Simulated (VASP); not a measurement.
# Be2Ag (P6/mmm) in VASP: a series of runs

Be2Ag is run at these levels: PBE; tasks: single point, relaxation of cell and atoms.

Program: VASP 6.6.1. These are calculated values, not measurements. Logs are shortened: lines on timing, memory, paths and dates and some standing lists are left out, and cuts for length are marked.

## (1) The cell of the first run

It takes space group P6/mmm (No. 191, hexagonal). Conventional cell: a = 3.909 Å, b = 3.909 Å, c = 2.613 Å, α = 90.00°, β = 90.00°, γ = 120.00°. Be (site symmetry -6m2) has 5 Be at 2.26 to 2.61 Å and 6 Ag at 2.61 Å within 3.0 Å. Ag (site symmetry 6/mmm) has 12 Be at 2.61 Å and 2 Ag at 2.61 Å within 3.4 Å.

The cell was generated, and may not be a known phase.

## (2) Single point, PBE

Contents of INCAR:

```
SYSTEM = Be2Ag
PREC = Accurate ; ENCUT = 600
EDIFF = 1E-6 ; ISMEAR = 0
SIGMA = 0.1 ; LREAL = .False.
LASPH = .True. ; NELM = 120
ALGO = Normal ; ISIF = 2
LWAVE = .False. ; LCHARG = .False.
GGA = PE ; NBANDS = 14
GGA_COMPAT = .False.
```

Contents of KPOINTS:

```
Automatic mesh
0
Gamma
  6 6 6
  0 0 0
```

Contents of POSCAR:

```
Be2Ag
1.0
    3.9092218788      0.0000000035      0.0000000000
   -1.9546109424      3.3854854543      0.0000000000
    0.0000000000      0.0000000000      2.6128466644
Be Ag
2 1
Direct
    0.3333333333      0.6666666667      0.5000000000
    0.6666666667      0.3333333333      0.5000000000
    0.0000000000      0.0000000000      0.0000000000
```

Potentials or basis: VASP PAW PBE potentials, release 64 (Be, Ag).

Command:

```
cat potpaw_PBE.64/Be/POTCAR potpaw_PBE.64/Ag/POTCAR > POTCAR
mpirun -np 1 vasp_std > vasp.out
```

OUTCAR:

```text
SYSTEM = Be2Ag
   PREC = Accurate
   ENCUT = 600
   EDIFF = 1E-6
   ISMEAR = 0
   LREAL = .False.
   LASPH = .True.
   NELM = 120
   ISIF = 2
   GGA = PE

 ion  position               nearest neighbor table
   1  0.333  0.667  0.500-   2 2.26   2 2.26   2 2.26   3 2.61   3 2.61   3 2.61   3 2.61   3 2.61
                             3 2.61
   2  0.667  0.333  0.500-   1 2.26   1 2.26   1 2.26   3 2.61   3 2.61   3 2.61   3 2.61   3 2.61
                             3 2.61
   3  0.000  0.000  0.000-   1 2.61   2 2.61   1 2.61   2 2.61   1 2.61   1 2.61   2 2.61   2 2.61
                             2 2.61   2 2.61   1 2.61   1 2.61

  LATTYP: Found a hexagonal cell.
 ALAT       =     3.9092218788
 C/A-ratio  =     0.6683802417

  Lattice vectors:

 A1 = (   3.9092218788,   0.0000000035,   0.0000000000)
 A2 = (  -1.9546109424,   3.3854854543,   0.0000000000)
 A3 = (   0.0000000000,   0.0000000000,   2.6128466644)

Analysis of symmetry for initial positions (statically):
=====================================================================
 Subroutine PRICEL returns:
 Original cell was already a primitive cell.

 Routine SETGRP: Setting up the symmetry group for a
 hexagonal supercell.

 Subroutine GETGRP returns: Found 24 space group operations
 (whereof 24 operations were pure point group operations)
 out of a pool of 24 trial point group operations.

The static configuration has the point symmetry D_6h.

Analysis of symmetry for dynamics (positions and initial velocities):
=====================================================================
 Subroutine PRICEL returns:
 Original cell was already a primitive cell.

 Routine SETGRP: Setting up the symmetry group for a
 hexagonal supercell.

 Subroutine GETGRP returns: Found 24 space group operations
 (whereof 24 operations were pure point group operations)
 out of a pool of 24 trial point group operations.

The dynamic configuration has the point symmetry D_6h.

 Subroutine INISYM returns: Found 24 space group operations
 (whereof 24 operations are pure point group operations),
 and found     1 'primitive' translations

----------------------------------------------------------------------------------------

                                     Primitive cell

  volume of cell :      34.5800

  direct lattice vectors                    reciprocal lattice vectors
     3.909221879  0.000000003  0.000000000     0.255805383  0.147689307  0.000000000
    -1.954610942  3.385485454  0.000000000    -0.000000000  0.295378613  0.000000000
     0.000000000  0.000000000  2.612846664     0.000000000  0.000000000  0.382724334

  length of vectors
     3.909221879  3.909221879  2.612846664     0.295378613  0.295378613  0.382724334

  position of ions in fractional coordinates (direct lattice)
     0.333333333  0.666666667  0.500000000
     0.666666667  0.333333333  0.500000000
     0.000000000  0.000000000  0.000000000

  ion indices of the primitive-cell ions
   primitive index   ion index
                 1           1
                 2           2
                 3           3

----------------------------------------------------------------------------------------

 KPOINTS: Automatic mesh

Automatic generation of k-mesh.
 Grid dimensions read from file:
 generate k-points for:    6    6    6

 Generating k-lattice:

  Cartesian coordinates                     Fractional coordinates (reciprocal lattice)
     0.042634230  0.024614884  0.000000000     0.166666667  0.000000000  0.000000000
    -0.000000000  0.049229769  0.000000000    -0.000000000  0.166666667  0.000000000
     0.000000000  0.000000000  0.063787389     0.000000000  0.000000000  0.166666667

  Length of vectors
     0.049229769  0.049229769  0.063787389

  Shift w.r.t. Gamma in fractional coordinates (k-lattice)
     0.000000000  0.000000000  0.000000000

 Subroutine IBZKPT returns following result:
 ===========================================

 Found     28 irreducible k-points:

 Following reciprocal coordinates:
            Coordinates               Weight
  0.000000  0.000000  0.000000      1.000000
  0.166667  0.000000  0.000000      6.000000
  0.333333  0.000000  0.000000      6.000000
  0.500000  0.000000  0.000000      3.000000
  0.166667  0.166667  0.000000      6.000000
  0.333333  0.166667  0.000000     12.000000
[... 16 lines left out ...]
  0.166667  0.000000  0.500000      6.000000
  0.333333  0.000000  0.500000      6.000000
 [... further k-points ...]
   k-points           NKPTS =     28   k-points in BZ     NKDIM =     28   number of bands    NBANDS=     14
   number of dos      NEDOS =    301   number of ions     NIONS =      3
   total plane-waves  NPLWV =  24576
   dimension x,y,z NGX =    32 NGY =   32 NGZ =   24
   dimension x,y,z NGXF=    64 NGYF=   64 NGZF=   48
   ions per type =               2   1
   NGX,Y,Z   is equivalent  to a cutoff of  13.61, 13.61, 15.27 a.u.
   NGXF,Y,Z  is equivalent  to a cutoff of  27.22, 27.22, 30.54 a.u.
 SYSTEM =  Be2Ag
   PREC   = accura    normal or accurate (medium, high low for compatibility)
   ISTART =      0    job   : 0-new  1-cont  2-samecut
   ICHARG =      2    charge: 1-file 2-atom 10-const
   ISPIN  =      1    spin polarized calculation?
   LNONCOLLINEAR =      F non collinear calculations
   LSORBIT =      F    spin-orbit coupling
   LASPH  =      T    aspherical Exc in radial PAW
   ENCUT  =  600.0 eV  44.10 Ry    6.64 a.u.   7.81  7.81  5.22*2*pi/ulx,y,z
   NELM   =    120;   NELMIN=  2; NELMDL= -5     # of ELM steps
   EDIFF  = 0.1E-05   stopping-criterion for ELM
   LREAL  =      F    real-space projection
   EDIFFG = 0.1E-04   stopping-criterion for IOM
   NSW    =      0    number of steps for IOM
   IBRION =     -1    ionic relax: 0-MD 1-quasi-New 2-CG
   NFREE  =      0    steps in history (QN), initial steepest desc. (CG)
   ISIF   =      2    stress and relaxation
   ISYM   =      2    0-nonsym 1-usesym 2-fastsym
   POTIM  = 0.5000    time-step for ionic-motion
   TEBEG  =    0.0;   TEEND  =   0.0 temperature during run
   PSTRESS=    0.0 pullay stress
   NELECT =      15.0000    total number of electrons
   NUPDOWN=      -1.0000    fix difference up-down
   EMIN   =  10.00;   EMAX   =-10.00  energy-range for DOS
   EFERMI =   0.00;   METHOD = LEGACY
   ISMEAR =     0;   SIGMA  =   0.10  broadening in eV -4-tet -1-fermi 0-gaus
   EFERMI_NEDOS =   21; number of points for ismear=-14 and -15
   IALGO  =     38    algorithm
   IMIX   =      4    mixing-type and parameters
     AMIX     =   0.40;   BMIX     =  1.00
     AMIX_MAG =   1.60;   BMIX_MAG =  1.00
  volume/ion in A,a.u.               =      11.53        77.79
  Fermi-wavevector in a.u.,A,eV,Ry     =   1.239263  2.341868 20.895461  1.535773
  Thomas-Fermi vector in A             =   2.373754
   LORBIT       =      0    0 simple, 1 ext, 2 COOP (PROOUT), +10 PAW based schemes
   GGA     = PE    functional components
   LHFCALC =     F    Hartree Fock is set to
   AEXX    =    0.0000 exact exchange contribution
   IVDW    =     0    specifies the selected vdW correction
   LEPSILON=     F    determine dielectric tensor
   LRPA    =     F    only Hartree local field effects (RPA)
 non-spin polarized calculation
 Gauss-broadening in eV      SIGMA  =   0.10
  energy-cutoff  :      600.00
  volume of cell :       34.58
 maximum number of plane-waves:      1175
 NGX is ok and might be reduce to    32
   NGX = 15   NGY = 15   NGZ = 11

 number of electron      15.0000001 magnetization

 Free energy of the ion-electron system (eV)
  ---------------------------------------------------
  ext. energy  EPLUGINS =         0.00000000
  ---------------------------------------------------
  free energy    TOTEN  =        -9.47729018 eV

  energy without entropy =       -9.47510502  energy(sigma->0) =       -9.47619760

 E-fermi :   7.8914     XC(G=0): -11.2800

 val. band max:        7.7074033601   @ k =   0.1667   0.0000   0.1667
 cond. band min:       7.9610201845   @ k =   0.1667   0.0000   0.3333
 fundamental gap:      0.2536168244
 Fermi energy:         7.8913919231

 k-point     1 :       0.0000    0.0000    0.0000
  band No.  band energies     occupation
      1      -2.0832      2.00000
      2       0.5554      2.00000
      3       1.2933      2.00000
      4       1.2933      2.00000
      5       3.1532      2.00000
      6       3.1532      2.00000
      7       9.7975      0.00000
      8       9.7975      0.00000
      9       9.8177      0.00000
     10       9.8177      0.00000
     11      11.7770      0.00000
     12      14.8905      0.00000
     13      16.2639      0.00000
     14      21.2041      0.00000

 k-point     2 :       0.1667    0.0000    0.0000
  band No.  band energies     occupation
      1      -1.7611      2.00000
      2       0.5743      2.00000
      3       1.2015      2.00000
      4       1.4690      2.00000
      5       3.1179      2.00000
      6       3.1473      2.00000
      7       6.9993      2.00000
      8       7.6119      1.99992
      9      10.9535      0.00000
     10      12.4593      0.00000
     11      13.1393      0.00000
     12      15.2989      0.00000
     13      17.6093      0.00000
     14      20.5873      0.00000

 k-point     3 :       0.3333    0.0000    0.0000
  band No.  band energies     occupation
      1      -0.9088      2.00000
      2       0.6347      2.00000
      3       1.0552      2.00000
      4       1.9137      2.00000
      5       3.0498      2.00000
      6       3.1355      2.00000
      7       4.3393      2.00000
      8       5.9621      2.00000
      9      11.0386      0.00000
     10      15.4192      0.00000
     11      15.5545      0.00000
     12      16.3853      0.00000
     13      19.3446      0.00000
     14      20.0343      0.00000
[... 324 lines left out ...]
 k-point    23 :       0.1667    0.0000    0.5000
  band No.  band energies     occupation
      1       0.8171      2.00000
      2       1.0175      2.00000
      3       1.4264      2.00000
      4       2.1749      2.00000
      5       2.3366      2.00000
      6       3.7749      2.00000
      7       5.9582      2.00000
      8       9.9146      0.00000
      9      10.2647      0.00000
     10      11.3030      0.00000
     11      15.2997      0.00000
     12      15.6968      0.00000
     13      16.1721      0.00000
     14      17.1343      0.00000

 k-point    24 :       0.3333    0.0000    0.5000
  band No.  band energies     occupation
      1       0.4201      2.00000
      2       0.8616      2.00000
      3       1.7659      2.00000
      4       2.5188      2.00000
      5       2.6030      2.00000
      6       4.6896      2.00000
      7       5.6389      2.00000
      8       9.3813      0.00000
      9       9.7137      0.00000
     10      10.5600      0.00000
     11      14.1078      0.00000
     12      14.5625      0.00000
     13      14.7617      0.00000
     14      18.1842      0.00000

 [... further k-points ...]
[... 5 lines left out ...]
  --------------------------------------------------------------------------------------
  -------------------------------------------------------------------------------------
  Total        0.0085170      0.0085170     -0.1373884      0.0000000     -0.0000000     -0.0000000
  in kB        0.3946139      0.3946139     -6.3655437      0.0000000     -0.0000000     -0.0000000
  external PRESSURE =      -1.8587720 kB  Pullay stress =       0.0000000 kB

 VOLUME and BASIS-vectors are now :
 -----------------------------------------------------------------------------
  energy-cutoff  :      600.00
  volume of cell :       34.58
      direct lattice vectors                 reciprocal lattice vectors
     3.909221879  0.000000003  0.000000000     0.255805383  0.147689307  0.000000000
    -1.954610942  3.385485454  0.000000000    -0.000000000  0.295378613  0.000000000
     0.000000000  0.000000000  2.612846664     0.000000000  0.000000000  0.382724334

 POSITION                                       TOTAL-FORCE (eV/Angst)
 -----------------------------------------------------------------------------------
     -0.00000      2.25699      1.30642         0.000000      0.000000     -0.000000
      1.95461      1.12850      1.30642        -0.000000      0.000000      0.000000
      0.00000      0.00000      0.00000         0.000000     -0.000000      0.000000
 -----------------------------------------------------------------------------------
    total drift:                                0.000000     -0.000000      0.000000

  FREE ENERGIE OF THE ION-ELECTRON SYSTEM (eV)
  ---------------------------------------------------
  free  energy   TOTEN  =        -9.4772901763 eV

  energy  without entropy=       -9.4751050226  energy(sigma->0) =       -9.47619760
```

It took 14 s on 1 thread of Intel Xeon (Emerald Rapids), shared host; peak memory 0.17 GiB.

What came out:

| Property | Result |
| --- | --- |
| Free energy | -9.4773 eV |
| Pressure | -0.2 GPa |
| Band gap on the k mesh | zero (an odd number of electrons rules out a gap without spin polarisation) |

Stress tensor (GPa, compression positive):
```
 0.04  0.00  0.00
 0.00  0.04  0.00
 0.00  0.00 -0.64
```

Levels at points of the mesh, in eV from the Fermi level:
```tsv
k point	band 3	band 4	band 5	band 6	band 7	band 8	band 9	band 10	band 11	band 12
(0.00, 0.00, 0.00)	-6.60	-6.60	-4.74	-4.74	1.91	1.91	1.93	1.93	3.89	7.00
(0.50, 0.00, 0.00)	-6.77	-5.67	-5.00	-4.87	-4.76	-2.64	3.16	9.53	9.63	10.34
(0.00, 0.00, 0.50)	-6.79	-5.64	-5.64	-4.61	-1.84	2.21	2.21	3.85	8.85	8.85
(0.50, 0.00, 0.50)	-6.19	-5.28	-4.49	-2.70	-2.70	0.89	1.11	2.80	5.84	6.08
```

Caveat: the k points lie up to 0.40 Å⁻¹ apart, too coarse for converged energies and pressures of a metal.

## (3) Relaxation of cell and atoms, PBE

This run uses another cell than the first one, of 10.06 Å³/atom.

Contents of INCAR:

```
SYSTEM = Be2Ag
  PREC = Accurate
  ENCUT = 600
  EDIFF = 1E-7
  ISMEAR = 0
  SIGMA = 0.1
  LREAL = .False.
  LASPH = .True.
  NELM = 120
  ALGO = Normal
  ISIF = 3
  LWAVE = .False.
  LCHARG = .False.
  GGA = PE
  IBRION = 2
  NSW = 90
  EDIFFG = -0.04
  GGA_COMPAT = .False.
  NELMIN = 4
```

KPOINTS is that of step 2.

Contents of POSCAR:

```
Be2Ag
1.0
    3.2307256300      0.0000000000      0.0000000000
   -1.6153628200      2.7978904700      0.0000000000
    0.0000000000      0.0000000000      3.3395042100
Be Ag
2 1
Direct
    0.3333333300      0.6666666700      0.5000000000
    0.6666666700      0.3333333300      0.5000000000
    0.0000000000      0.0000000000      0.0000000000
```

Potentials or basis: VASP PAW PBE potentials, release 64 (Be, Ag).

Command:

```
cat potpaw_PBE.64/Be/POTCAR potpaw_PBE.64/Ag/POTCAR > POTCAR
mpirun -np 1 vasp_std > vasp.out
```

OUTCAR:

```text
SYSTEM = Be2Ag
   PREC = Accurate
   ENCUT = 600
   EDIFF = 1E-7
   ISMEAR = 0
   LREAL = .False.
   LASPH = .True.
   NELM = 120
   ISIF = 3
   GGA = PE
   IBRION = 2
   NSW = 90
   EDIFFG = -0.04
   NELMIN = 4

 ion  position               nearest neighbor table
   1  0.333  0.667  0.500-   2 1.87   2 1.87   2 1.87   3 2.50   3 2.50   3 2.50   3 2.50   3 2.50
                             3 2.50
   2  0.667  0.333  0.500-   1 1.87   1 1.87   1 1.87   3 2.50   3 2.50   3 2.50   3 2.50   3 2.50
                             3 2.50
   3  0.000  0.000  0.000-   1 2.50   2 2.50   1 2.50   2 2.50   2 2.50   2 2.50   1 2.50   1 2.50
                             2 2.50   2 2.50   1 2.50   1 2.50

  LATTYP: Found a hexagonal cell.
 ALAT       =     3.2307256300
 C/A-ratio  =     1.0336700149

[... 382 lines left out ...]

 val. band max:        7.7164338509   @ k =   0.1667  -0.0000   0.1667
 cond. band min:       7.9836697616   @ k =   0.1667  -0.0000   0.3333
 fundamental gap:      0.2672359106
 Fermi energy:         7.9137385153

 k-point     1 :       0.0000    0.0000    0.0000
  band No.  band energies     occupation
      1      -2.0783      2.00000
      2       0.5547      2.00000
      3       1.2990      2.00000
      4       1.2990      2.00000
      5       3.1691      2.00000
      6       3.1691      2.00000
      7       9.8078      0.00000
      8       9.8078      0.00000
      9       9.8202      0.00000
     10       9.8202      0.00000
     11      14.9394      0.00000
[... 309 lines left out ...]
 k-point    24 :       0.3333   -0.0000    0.5000
  band No.  band energies     occupation
      1       0.4254      2.00000
      2       0.8650      2.00000
      3       1.7765      2.00000
      4       2.5294      2.00000
      5       2.6142      2.00000
      6       4.7095      2.00000
      7       5.6555      2.00000
      8       9.4025      0.00000
      9       9.7254      0.00000
     10      10.5793      0.00000
     11      14.1281      0.00000

 [... further k-points ...]
[... 5 lines left out ...]
  --------------------------------------------------------------------------------------
  -------------------------------------------------------------------------------------
  Total        0.0087945      0.0087945     -0.0428602     -0.0000000     -0.0000000     -0.0000000
  in kB        0.4078989      0.4078989     -1.9879050     -0.0000000     -0.0000000     -0.0000000
  external PRESSURE =      -0.3907024 kB  Pullay stress =       0.0000000 kB
[... 18 lines left out ...]
  FREE ENERGIE OF THE ION-ELECTRON SYSTEM (eV)
  ---------------------------------------------------
  free  energy   TOTEN  =        -9.4747295948 eV

  energy  without entropy=       -9.4726047620  energy(sigma->0) =       -9.47366718

 reached required accuracy - stopping structural energy minimisation
```

Run time: 2 min. Hardware: 1 thread of Intel Xeon 8481C, shared host; peak memory 0.17 GiB.

What came out:

```
Free energy                           : -9.4747 eV
Relaxed volume                        : 11.51 Å³/atom
Relaxed cell                          : a = 3.910 Å, b = 3.910 Å, c = 2.609 Å, α = 90.00°, β = 90.00°, γ = 120.00°
Space group after relaxing (to 0.1 Å) : P6/mmm (No. 191)
Pressure after relaxing               : 0.0 GPa
Band gap on the k mesh                : zero (an odd number of electrons rules out a gap without spin polarisation)
```

Stress tensor (GPa, compression positive):
```
 0.04  0.00  0.00
 0.00  0.04  0.00
 0.00  0.00 -0.20
```

Final structure:
```
Be Ag
1.0
     3.90970    0.00000    0.00000
    -1.95485    3.38590    0.00000
     0.00000    0.00000    2.60947
Be Ag
2 1
Direct
  0.33333 0.66667 0.50000
  0.66667 0.33333 0.50000
  0.00000 0.00000 0.00000
```

Caveat: the k points lie up to 0.40 Å⁻¹ apart in the final cell, too coarse for converged energies and pressures of a metal; a cell axis changed by over 15 % at a fixed basis, so the end point is rough.

The gap in the log of VASP goes by the Fermi energy; the results here count the filled bands.